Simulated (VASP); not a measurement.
Level of theory: PBE GGA with D4 dispersion, VASP's PBE PAW potentials (set 64) (plane waves; VASP).

A VASP calculation is set up with these files.

**KPOINTS**
```
Regular mesh
0
Gamma
 9 9 6
```

### POSCAR
```
PtTe2
1
    1.9863302919    -3.4404246098     0.0000000000
    1.9863302919     3.4404246098     0.0000000000
    0.0000000000     0.0000000000     4.9663894100
Te Pt
2 1
Direct
  0.3333330000   0.6666670000   0.2670621708
  0.6666670000   0.3333330000   0.7329378292
  0.0000000000   1.0000000000   1.0000000000
```

### INCAR
```
SYSTEM = PtTe2
PREC = Accurate
ENCUT = 520
EDIFF = 1E-7
NELM = 100
ALGO = Normal
LREAL = .FALSE.
LASPH = .TRUE.
ISMEAR = 1
SIGMA = 0.1
GGA = PE
IVDW = 13
LMAXMIX = 6
LWAVE = .FALSE.
LCHARG = .FALSE.
ISIF = 4
IBRION = 2
NSW = 30
EDIFFG = -0.01
```

POTCAR, in this order: Te Pt (PBE.64 set). Program: vasp_std.

The run wrote:

### OUTCAR
```
 ion  position               nearest neighbor table
   1  0.333  0.667  0.267-   3 2.65   3 2.65   3 2.65   2 3.26   2 3.26   2 3.26   2 3.51   2 3.51
                             2 3.51
   2  0.667  0.333  0.733-   3 2.65   3 2.65   3 2.65   1 3.26   1 3.26   1 3.26   1 3.51   1 3.51
                             1 3.51
   3  0.000  0.000  0.000-   1 2.65   2 2.65   2 2.65   1 2.65   2 2.65   1 2.65
  LATTYP: Found a hexagonal cell.
 ALAT       =     3.9726602578
 C/A-ratio  =     1.2501419924
 Subroutine PRICEL returns:
 Original cell was already a primitive cell.
 Subroutine GETGRP returns: Found 12 space group operations
The static configuration has the point symmetry D_3d.
The dynamic configuration has the point symmetry D_3d.
 Subroutine INISYM returns: Found 12 space group operations
 Subroutine IBZKPT returns following result:
 Found     62 irreducible k-points:

 Following reciprocal coordinates:
            Coordinates               Weight
  0.000000  0.000000  0.000000      1.000000
  0.111111 -0.000000  0.000000      6.000000
  0.222222 -0.000000  0.000000      6.000000
  0.333333  0.000000  0.000000      6.000000
  0.444444 -0.000000  0.000000      6.000000
...
```

**OSZICAR**
```
       N       E                     dE             d eps       ncg     rms          rms(c)
DAV:   1     0.112109962041E+03    0.11211E+03   -0.95613E+03  1868   0.126E+03
DAV:   2    -0.921298099042E+01   -0.12132E+03   -0.11817E+03  2350   0.222E+02
DAV:   3    -0.136222808254E+02   -0.44093E+01   -0.43638E+01  2329   0.453E+01
DAV:   4    -0.136746659693E+02   -0.52385E-01   -0.52346E-01  2334   0.538E+00
DAV:   5    -0.136755612329E+02   -0.89526E-03   -0.89525E-03  2350   0.620E-01    0.151E+01
DAV:   6    -0.134164204520E+02    0.25914E+00   -0.21299E+00  1909   0.138E+01    0.100E+01
DAV:   7    -0.133343106113E+02    0.82110E-01   -0.56676E-01  1902   0.772E+00    0.404E+00
DAV:   8    -0.133076533112E+02    0.26657E-01   -0.67979E-02  2042   0.254E+00    0.854E-01
DAV:   9    -0.133061642517E+02    0.14891E-02   -0.10026E-02  2147   0.903E-01    0.320E-01
DAV:  10    -0.133062386365E+02   -0.74385E-04   -0.11010E-03  2218   0.248E-01    0.949E-02
DAV:  11    -0.133062385925E+02    0.44007E-07   -0.13684E-04  2196   0.101E-01    0.543E-02
DAV:  12    -0.133062400887E+02   -0.14962E-05   -0.10856E-05  2077   0.287E-02    0.385E-02
DAV:  13    -0.133062381550E+02    0.19336E-05   -0.71425E-06  2168   0.230E-02    0.702E-03
DAV:  14    -0.133062381167E+02    0.38309E-07   -0.11997E-06  2238   0.796E-03    0.215E-03
DAV:  15    -0.133062381124E+02    0.43779E-08   -0.25578E-08  1098   0.128E-03
   1 F= -.15223653E+02 E0= -.15223866E+02  d E =-.152237E+02
       N       E                     dE             d eps       ncg     rms          rms(c)
DAV:   1    -0.133276623345E+02   -0.21424E-01   -0.13554E+00  1923   0.740E+00    0.871E-01
DAV:   2    -0.133280215280E+02   -0.35919E-03   -0.38619E-02  2028   0.136E+00    0.365E-01
DAV:   3    -0.133273366696E+02    0.68486E-03   -0.13286E-03  2639   0.279E-01    0.214E-01
DAV:   4    -0.133271314916E+02    0.20518E-03   -0.64282E-04  2098   0.191E-01    0.601E-02
DAV:   5    -0.133271315677E+02   -0.76141E-07   -0.89915E-05  1930   0.697E-02    0.274E-02
DAV:   6    -0.133271306848E+02    0.88289E-06   -0.64182E-06  2315   0.222E-02    0.135E-02
DAV:   7    -0.133271303388E+02    0.34599E-06   -0.37088E-07  2056   0.533E-03    0.598E-03
DAV:   8    -0.133271304421E+02   -0.10325E-06   -0.12756E-07  1154   0.281E-03    0.228E-03
DAV:   9    -0.133271304057E+02    0.36359E-07   -0.25211E-08  1014   0.112E-03
   2 F= -.15246265E+02 E0= -.15246108E+02  d E =-.226121E-01
       N       E                     dE             d eps       ncg     rms          rms(c)
DAV:   1    -0.133286461588E+02   -0.15157E-02   -0.25324E-01  1923   0.321E+00    0.399E-01
DAV:   2    -0.133287003891E+02   -0.54230E-04   -0.73063E-03  2049   0.593E-01    0.146E-01
DAV:   3    -0.133285649519E+02    0.13544E-03   -0.27013E-04  2607   0.127E-01    0.826E-02
DAV:   4    -0.133285263771E+02    0.38575E-04   -0.11473E-04  2119   0.812E-02    0.271E-02
DAV:   5    -0.133285256738E+02    0.70334E-06   -0.17473E-05  1951   0.335E-02    0.133E-02
DAV:   6    -0.133285250538E+02    0.62001E-06   -0.18743E-06  2301   0.120E-02    0.564E-03
DAV:   7    -0.133285248886E+02    0.16518E-06   -0.13088E-07  1133   0.298E-03    0.136E-03
DAV:   8    -0.133285249861E+02   -0.97494E-07   -0.21993E-08   958   0.115E-03
   3 F= -.15248333E+02 E0= -.15247858E+02  d E =-.246803E-01
       N       E                     dE             d eps       ncg     rms          rms(c)
DAV:   1    -0.133288856719E+02   -0.36078E-03   -0.13534E-02  1902   0.839E-01    0.864E-02
DAV:   2    -0.133287262795E+02    0.15939E-03   -0.48515E-04  2161   0.179E-01    0.525E-02
DAV:   3    -0.133286945091E+02    0.31770E-04   -0.78918E-05  2154   0.809E-02    0.226E-02
DAV:   4    -0.133286846013E+02    0.99079E-05   -0.27985E-05  2182   0.408E-02    0.139E-02
DAV:   5    -0.133286845093E+02    0.91977E-07   -0.26760E-06  1979   0.120E-02    0.340E-03
DAV:   6    -0.133286844827E+02    0.26601E-07   -0.23427E-07  1273   0.459E-03
   4 F= -.15248486E+02 E0= -.15247974E+02  d E =-.153177E-03
       N       E                     dE             d eps       ncg     rms          rms(c)
DAV:   1    -0.133288921706E+02   -0.20766E-03   -0.10304E-02  1909   0.732E-01    0.753E-02
DAV:   2    -0.133287705869E+02    0.12158E-03   -0.37113E-04  2154   0.157E-01    0.462E-02
DAV:   3    -0.133287463763E+02    0.24211E-04   -0.60236E-05  2161   0.707E-02    0.198E-02
DAV:   4    -0.133287387986E+02    0.75777E-05   -0.21495E-05  2168   0.357E-02    0.123E-02
DAV:   5    -0.133287387297E+02    0.68851E-07   -0.20498E-06  1993   0.105E-02    0.299E-03
DAV:   6    -0.133287387068E+02    0.22932E-07   -0.17946E-07  1098   0.405E-03
   5 F= -.15248529E+02 E0= -.15247987E+02  d E =-.195919E-03
```

### OUTCAR
```
------------------------ aborting loop because EDIFF is reached ----------------------------------------
  Edisp (eV):   -1.91979
  FORCE on cell =-STRESS in cart. coord.  units (eV):
  Direction    XX          YY          ZZ          XY          YZ          ZX
  --------------------------------------------------------------------------------------
  Total       2.42907     2.42907     2.42229     0.00000    -0.00000     0.00000
  in kB      57.33463    57.33462    57.17454     0.00000    -0.00000     0.00000
  external pressure =       57.28 kB  Pullay stress =        0.00 kB
  volume of cell :       67.88
      direct lattice vectors                 reciprocal lattice vectors
     2.000228877 -3.464497528 -0.000000000     0.249971394 -0.144321073 -0.000000000
     2.000228877  3.464497528 -0.000000000     0.249971394  0.144321073 -0.000000000
     0.000000000 -0.000000000  4.897611499     0.000000000  0.000000000  0.204181161
  FREE ENERGIE OF THE ION-ELECTRON SYSTEM (eV)
  ---------------------------------------------------
  free  energy   TOTEN  =       -15.2485288158 eV

  energy  without entropy=      -15.2469030613  energy(sigma->0) =      -15.24798690

 reached required accuracy - stopping structural energy minimisation
```
(Selected blocks of OUTCAR.)

### CONTCAR
```
PtTe2
   1.00000000000000
     2.0002288766406355   -3.4644975278706363   -0.0000000000000000
     2.0002288766406355    3.4644975278706363   -0.0000000000000000
     0.0000000000000000   -0.0000000000000000    4.8976114992547704
  Te              Pt
     2     1
Direct
     0.3333330000000032    0.6666669999999968    0.2746561355162027
     0.6666669999999968    0.3333330000000032    0.7253438644837973
     0.0000000000000000    0.0000000000000000    0.0000000000000000
```

**OUTCAR**
```
 val. band max:        9.7982689324   @ k =   0.1111  -0.0000   0.5000

 cond. band min:       9.8081593266   @ k =   0.4444   0.1111   0.0000


 Fermi energy:         9.8081031761

 k-point     1 :       0.0000    0.0000    0.0000
  band No.  band energies     occupation
      1      -4.7956      2.00000
      2      -0.5596      2.00000
      3       2.6850      2.00000
      4       3.8740      2.00000
      5       3.8740      2.00000
      6       5.9456      2.00000
      7       5.9456      2.00000
      8       7.0600      2.00000
      9       9.3191      2.00000
     10       9.3192      2.00000
     11      10.4092     -0.00000
     12      10.4092     -0.00000
     13      11.4570     -0.00000
     14      12.3879      0.00000
     15      14.3505      0.00000

 k-point     2 :       0.1111   -0.0000    0.0000
  band No.  band energies     occupation
      1      -4.6551      2.00000
      2      -0.6830      2.00000
      3       2.8487      2.00000
      4       3.9497      2.00000
      5       4.0302      2.00000
      6       5.8264      2.00000
      7       5.8812      2.00000
      8       6.8671      2.00000
      9       8.3294      2.00000
     10       8.7382      2.00000
     11       9.8177      0.83917
     12      10.9840     -0.00000
     13      12.1294      0.00000
     14      12.9459      0.00000
     15      14.7706      0.00000

 k-point     3 :       0.2222   -0.0000    0.0000
  band No.  band energies     occupation
      1      -4.2479      2.00000
      2      -1.0032      2.00000
      3       3.3136      2.00000
      4       4.1590      2.00000
      5       4.3408      2.00000
      6       5.2808      2.00000
      7       5.7417      2.00000
      8       6.3375      2.00000
      9       7.4948      2.00000
     10       7.8756      2.00000
     11       8.8720      2.00000
     12      11.7983     -0.00000
     13      11.8340      0.00000
     14      13.7770      0.00000
     15      14.9198      0.00000
...
```

Unless said otherwise, spin-orbit coupling is left out, though it shifts the bands of the heavy elements here.

The compound is PtTe2 in the 1T layered structure. This cell is one point of a volume scan, at 0.94 of the reference volume. Symmetry was kept, so distortions that lower it aren't found.
